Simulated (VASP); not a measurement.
The system is GaF.

```
CELL_PARAMETERS angstrom
0.00000 2.57696 2.57696
2.57696 0.00000 2.57696
2.57696 2.57696 0.00000
ATOMIC_POSITIONS crystal
Ga 0.25000 0.25000 0.25000
F 0.00000 0.00000 0.00000
```

The cell was built by a generator and needn't be a form met in nature.

- Program: VASP 6.6.1
- Task: relaxation of cell and atoms
- Functional: r2SCAN
- Potentials or basis: VASP PAW PBE potentials, release 64 (Ga_d, F)
- Cutoff: 600 eV
- k mesh: 9 × 9 × 9
- Occupations: gaussian, width 0.05 eV
- Spin: no spin polarisation

At the start: pressure 12.2 GPa; volume 17.11 Å³/atom.

Problem. How do energy, volume and symmetry change on relaxing?

Solution. Over 20 steps the energy falls by 145.0 meV/atom and the volume is 21.77 Å³/atom (+27.2 %); space group F-43m (No. 216, to 0.05 Å).

The path:
| step | energy change (eV) | largest force (eV/Å) | pressure (GPa) | volume (Å³) |
| --- | --- | --- | --- | --- |
| 1 | 0.0000 | 0.0000 | 12.25 | 34.23 |
| 2 | -0.2759 | 0.0000 | 1.98 | 41.12 |
| 3 | -0.2888 | 0.0000 | -0.53 | 44.25 |
| 4 | -0.2901 | 0.0000 | -0.04 | 43.53 |
| 5 | -0.2900 | 0.0000 | 0.11 | 43.33 |
| 6 | -0.2900 | 0.0000 | 0.14 | 43.33 |
| 7 | -0.2900 | 0.0000 | 0.14 | 43.34 |
| 8 | -0.2900 | 0.0000 | 0.11 | 43.34 |
| 9 | -0.2900 | 0.0000 | 0.12 | 43.34 |
| 10 | -0.2900 | 0.0000 | 0.12 | 43.34 |
| 11 | -0.2900 | 0.0000 | 0.12 | 43.34 |
| 12 | -0.2900 | 0.0000 | 0.12 | 43.34 |
| 13 | -0.2900 | 0.0000 | 0.13 | 43.34 |
| 14 | -0.2900 | 0.0000 | 0.13 | 43.34 |
| 15 | -0.2900 | 0.0000 | 0.13 | 43.34 |
| 16 | -0.2900 | 0.0000 | 0.10 | 43.35 |
| 17 | -0.2900 | 0.0000 | 0.08 | 43.36 |
| 18 | -0.2900 | 0.0000 | 0.08 | 43.39 |
| 19 | -0.2901 | 0.0000 | 0.04 | 43.44 |
| 20 | -0.2901 | 0.0000 | -0.04 | 43.54 |

Final structure:
```
Ga F
1.0
     0.00000    2.79214    2.79214
     2.79214    0.00000    2.79214
     2.79214    2.79214    0.00000
Ga F
1 1
Cartesian
  1.3961 1.3961 1.3961
  5.5843 2.7921 2.7921
```

Caveat: the volume moved by over 15 % at a fixed basis, so the end points are rough; the PAW data sets were made with another functional, which shifts forces and pressure a little.

Cost: the r2SCAN cell relaxation behind this (2 atoms in its input) took 13 min (wall time) on one MPI rank of Intel Xeon Platinum 8488C (Sapphire Rapids). Command: `mpirun -np 1 vasp_std > vasp.out`. The host was shared with other jobs.
